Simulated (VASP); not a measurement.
Computed with r2SCAN meta-GGA, VASP's PBE PAW potentials (set 64) (plane waves; VASP 6.6.1).

The input files of a VASP run:

**INCAR**
```
ALGO=Normal
EDIFF=1E-7
EDIFFG=-0.01
ENCUT=480
IBRION=2
ISIF=3
ISMEAR=0
LASPH=T
LCHARG=F
LMAXMIX=4
LMIXTAU=T
LREAL=F
LWAVE=F
METAGGA=R2SCAN
NELM=100
NSW=40
PREC=Accurate
PSTRESS=200
SIGMA=0.05
SYSTEM=InP
```

### POSCAR
```
InP
1
    0.0000000000     2.7699261441     2.7699261441
    2.7699261441     0.0000000000     2.7699261441
    2.7699261441     2.7699261441     0.0000000000
In P
1 1
Direct
  0.0000000000   0.0000000000   0.0000000000
  0.2500000000   0.2500000000   0.2500000000
```

File KPOINTS:
```
Automatic
0
gamma
  8 8 8
0 0 0
```

POTCAR, in this order: In_d P (PBE.64 set). Program: vasp_std.

Unless said otherwise, spin-orbit coupling is left out, though it shifts the bands of the heavy elements here.

Q: What does the run give for the energy per atom (σ→0, without the pV term) and the band gap (on the k-mesh)?

A: 
The energy per atom (σ→0) comes out as -15.912 eV/atom and the band gap (on the k-mesh) is 1.68 eV.

### OSZICAR
```
...
DAV:  14    -0.318238122370E+02   -0.77915E-04   -0.12594E-04   784   0.217E-01    0.330E-02
DAV:  15    -0.318238898510E+02   -0.77614E-04   -0.19358E-04   779   0.173E-01    0.973E-03
DAV:  16    -0.318239221585E+02   -0.32308E-04   -0.95301E-06   809   0.334E-02    0.564E-03
DAV:  17    -0.318239320779E+02   -0.99193E-05   -0.47923E-06   839   0.243E-02    0.213E-03
DAV:  18    -0.318239352644E+02   -0.31865E-05   -0.16183E-06   784   0.227E-02    0.209E-03
DAV:  19    -0.318239356447E+02   -0.38028E-06   -0.18815E-07   801   0.476E-03    0.220E-03
DAV:  20    -0.318239356310E+02    0.13658E-07   -0.96298E-09   422   0.157E-03
   1 F= -.26518098E+02 E0= -.26518098E+02  d E =-.265181E+02
```

The compound is InP in the zinc blende structure. It was relaxed first under an external pressure of 20 GPa. Zinc blende is metastable there: real InP turns into a metallic rock salt phase at lower pressure. The F and E0 in the last line of OSZICAR include the pV term, so they are enthalpies.
